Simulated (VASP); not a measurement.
Calculation: PBE GGA, VASP's PBE PAW potentials (set 64) (plane waves; VASP).

Input for VASP

KPOINTS:
```
Automatic mesh
0
Gamma
10 10 10
0 0 0
```

**POSCAR**
```
SiC
1
    0.0000000000     2.1896998039     2.2006483030
    2.1896998039     0.0000000000     2.2006483030
    2.1896998039     2.1896998039     0.0000000000
Si C
1 1
Direct
  0.0000000000   0.0000000000   0.0000000000
  0.2500000000   0.2500000000   0.2500000000
```

INCAR:
```
# general
SYSTEM  =  SiC
PREC    =  Accurate
ENCUT   =  600
LREAL   =  F   # projection in real space or not
LASPH   =  T

# electronic loop
EDIFF   =  1E-7   # SCF stop (eV)
NELM    =  100   # most electronic steps
ALGO    =  Normal

# smearing
ISMEAR  =  0   # Gaussian
SIGMA   =  0.05   # width (eV)

# functional
GGA     =  PE

# ions
ISIF    =  2   # forces and stress, cell fixed

# output
LWAVE   =  F
LCHARG  =  F
```

POTCAR, in this order: Si C (PBE.64 set). Program: vasp_std.

Output

### OSZICAR
```
       N       E                     dE             d eps       ncg     rms          rms(c)
DAV:   1     0.686266382254E+01    0.68627E+01   -0.44479E+03  1696   0.948E+02
DAV:   2    -0.164369682578E+02   -0.23300E+02   -0.22222E+02  2416   0.114E+02
DAV:   3    -0.168599008069E+02   -0.42293E+00   -0.42293E+00  1808   0.190E+01
DAV:   4    -0.168616902345E+02   -0.17894E-02   -0.17894E-02  2768   0.133E+00
DAV:   5    -0.168616907630E+02   -0.52848E-06   -0.52848E-06  1776   0.178E-02    0.860E+00
DAV:   6    -0.151167621422E+02    0.17449E+01   -0.75668E+00  1776   0.155E+01    0.376E+00
DAV:   7    -0.150688068020E+02    0.47955E-01   -0.31733E-01  2520   0.404E+00    0.173E+00
DAV:   8    -0.150611699631E+02    0.76368E-02   -0.18514E-02  1728   0.125E+00    0.165E-01
DAV:   9    -0.150614609682E+02   -0.29101E-03   -0.84039E-04  2616   0.247E-01    0.103E-01
DAV:  10    -0.150615739382E+02   -0.11297E-03   -0.21731E-04  2312   0.116E-01    0.223E-02
DAV:  11    -0.150615748538E+02   -0.91563E-06   -0.45570E-05  2096   0.414E-02    0.571E-03
DAV:  12    -0.150615749949E+02   -0.14109E-06   -0.17986E-06  1976   0.103E-02    0.139E-03
DAV:  13    -0.150615750897E+02   -0.94726E-07   -0.16209E-07  1752   0.345E-03
   1 F= -.15061575E+02 E0= -.15061575E+02  d E =-.327856E-16
```

File OUTCAR:
```
------------------------ aborting loop because EDIFF is reached ----------------------------------------
  FORCE on cell =-STRESS in cart. coord.  units (eV):
  Direction    XX          YY          ZZ          XY          YZ          ZX
  --------------------------------------------------------------------------------------
  Total       -0.0994969     -0.0994969     -0.2697028      0.0000000      0.0000000      0.0000000
  in kB       -7.5538844     -7.5538844    -20.4760518      0.0000000      0.0000000      0.0000000
  external PRESSURE =     -11.8612735 kB  Pullay stress =       0.0000000 kB
  volume of cell :       21.10
      direct lattice vectors                 reciprocal lattice vectors
     0.000000000  2.189699804  2.200648303    -0.228341802  0.228341802  0.227205774
     2.189699804  0.000000000  2.200648303     0.228341802 -0.228341802  0.227205774
     2.189699804  2.189699804  0.000000000     0.228341802  0.228341802 -0.227205774
  FREE ENERGIE OF THE ION-ELECTRON SYSTEM (eV)
  ---------------------------------------------------
  free  energy   TOTEN  =       -15.0615750897 eV

  energy  without entropy=      -15.0615750897  energy(sigma->0) =      -15.06157509
```
(Selected blocks of OUTCAR.)

The compound is SiC in the zinc blende structure. This cell was strained or had an atom moved on purpose.
